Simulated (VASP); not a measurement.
Level of theory: PBE GGA, VASP's PBE PAW potentials (set 64) (plane waves; VASP 6.6.1).

VASP ran on this input.

**INCAR**
```
# general
SYSTEM  = SiNi2
PREC    = Accurate
ENCUT   = 300
LREAL   = F   # projection in real space or not
LASPH   = T   # aspherical one-centre terms
NBANDS  = 52

# electronic loop
EDIFF   = 1E-6
NELM    = 100   # most electronic steps
ALGO    = Normal
LMAXMIX = 4   # l cut-off of mixed one-centre charges

# smearing
ISMEAR  = 1   # Methfessel-Paxton
SIGMA   = 0.1

# functional
GGA     = PE

# ions
ISIF    = 2

# output
LWAVE   = F
LCHARG  = F
```

POSCAR:
```
SiNi2
13.799680
  0.3519487408   0.0000000000   0.0000000000
  0.0000000000   0.2640169192   0.0000000000
  0.0000000000   0.0000000000   0.5000000000
Si Ni
4 8
Cart
  0.1023466938   0.0660042298   0.3066700000
  0.2496020470   0.1980126894   0.1933300000
  0.0736276766   0.1980126894   0.0566700000
  0.2783210643   0.0660042298   0.4433300000
  0.1611502895   0.0660042298   0.1463750000
  0.1907984514   0.1980126894   0.3536250000
  0.0148240810   0.1980126894   0.3963750000
  0.3371246599   0.0660042298   0.1036250000
  0.1157383434   0.0660042298   0.4697750000
  0.2362103974   0.1980126894   0.0302250000
  0.0602360270   0.1980126894   0.2197750000
  0.2917127138   0.0660042298   0.2802250000
```

File KPOINTS:
```
Automatic mesh
0
Gamma
5 6 4
0 0 0
```

POTCAR, in this order: Si Ni (PBE.64 set). Program: vasp_std.

Output of the run:

### OSZICAR
```
       N       E                     dE             d eps       ncg     rms          rms(c)
DAV:   1     0.586363482605E+03    0.58636E+03   -0.29202E+04  3744   0.159E+03
DAV:   2    -0.181563534496E+02   -0.60452E+03   -0.59308E+03  3744   0.401E+02
DAV:   3    -0.784125000024E+02   -0.60256E+02   -0.56879E+02  4020   0.147E+02
DAV:   4    -0.821649423278E+02   -0.37524E+01   -0.36729E+01  4200   0.367E+01
DAV:   5    -0.823342364399E+02   -0.16929E+00   -0.16897E+00  4860   0.661E+00    0.358E+01
DAV:   6    -0.826142594219E+02   -0.28002E+00   -0.27487E+02  4668   0.144E+02    0.282E+01
DAV:   7    -0.714482051239E+02    0.11166E+02   -0.74331E+01  4364   0.841E+01    0.922E+00
DAV:   8    -0.724151121523E+02   -0.96691E+00   -0.10170E+01  5636   0.457E+01    0.101E+01
DAV:   9    -0.717352378359E+02    0.67987E+00   -0.66194E+00  5600   0.489E+01    0.453E+00
DAV:  10    -0.715316832442E+02    0.20355E+00   -0.88714E-01  5608   0.150E+01    0.136E+00
DAV:  11    -0.715278334491E+02    0.38498E-02   -0.20388E-01  5020   0.371E+00    0.645E-01
DAV:  12    -0.715268255182E+02    0.10079E-02   -0.26311E-02  3884   0.222E+00    0.194E-01
DAV:  13    -0.715274222794E+02   -0.59676E-03   -0.56943E-03  5336   0.101E+00    0.220E-01
DAV:  14    -0.715268869362E+02    0.53534E-03   -0.11727E-03  6092   0.591E-01    0.124E-01
DAV:  15    -0.715267599565E+02    0.12698E-03   -0.57004E-04  4960   0.195E-01    0.587E-02
DAV:  16    -0.715267623209E+02   -0.23644E-05   -0.20833E-05  3912   0.346E-02    0.585E-02
DAV:  17    -0.715267604830E+02    0.18379E-05   -0.51583E-07  2072   0.613E-03    0.585E-02
DAV:  18    -0.715267392931E+02    0.21190E-04   -0.12527E-04  5564   0.985E-02    0.352E-02
DAV:  19    -0.715267398982E+02   -0.60512E-06   -0.93833E-06  4064   0.238E-02
   1 F= -.71526740E+02 E0= -.71523993E+02  d E =-.823955E-02
```

OUTCAR:
```
------------------------ aborting loop because EDIFF is reached ----------------------------------------
  FORCE on cell =-STRESS in cart. coord.  units (eV):
  Direction    XX          YY          ZZ          XY          YZ          ZX
  --------------------------------------------------------------------------------------
  Total       13.4667462     15.6656688     14.6703316     -0.0000000      0.0000000      0.0000000
  in kB      176.7197267    205.5754717    192.5139856     -0.0000000      0.0000000      0.0000000
  external PRESSURE =     191.6030613 kB  Pullay stress =       0.0000000 kB
  volume of cell :      122.09
      direct lattice vectors                 reciprocal lattice vectors
     4.856780000  0.000000000  0.000000000     0.205897735  0.000000000  0.000000000
     0.000000000  3.643349000  0.000000000     0.000000000  0.274472745  0.000000000
     0.000000000  0.000000000  6.899840000     0.000000000  0.000000000  0.144930897
 POSITION                                       TOTAL-FORCE (eV/Angst)
 -----------------------------------------------------------------------------------
      1.41235      0.91084      4.23195         0.086644      0.000000      0.004429
      3.44443      2.73251      2.66789        -0.086644      0.000000     -0.004429
      1.01604      2.73251      0.78203        -0.086644      0.000000      0.004429
      3.84074      0.91084      6.11781         0.086644      0.000000     -0.004429
      2.22382      0.91084      2.01993        -0.029124      0.000000     -0.114461
      2.63296      2.73251      4.87991         0.029124      0.000000      0.114461
      0.20457      2.73251      5.46985         0.029124     -0.000000     -0.114461
      4.65221      0.91084      1.42999        -0.029124      0.000000      0.114461
      1.59715      0.91084      6.48274        -0.025002      0.000000     -0.013085
      3.25963      2.73251      0.41710         0.025002     -0.000000      0.013085
      0.83124      2.73251      3.03282         0.025002      0.000000     -0.013085
      4.02554      0.91084      3.86702        -0.025002      0.000000      0.013085
 -----------------------------------------------------------------------------------
    total drift:                                0.000000     -0.000000      0.000000
  FREE ENERGIE OF THE ION-ELECTRON SYSTEM (eV)
  ---------------------------------------------------
  free  energy   TOTEN  =       -71.5267398982 eV

  energy  without entropy=      -71.5185003519  energy(sigma->0) =      -71.52399338
```
(Selected blocks of OUTCAR.)

At this cut-off the stress carries a Pulay error, which pulls relaxed volumes low.

The structure comes from a computed database's SiNi2 entry, but its cell is compressed on purpose, so the large positive pressure and the forces aren't those of the equilibrium crystal. How this phase stands against others isn't given here. The run is one of a series of settings (NBANDS = 52 against the base run), some of them coarse on purpose. The run is not spin-polarised, so no magnetic state was tried. VASP warned that the highest band is occupied at some k-points and advised more bands.
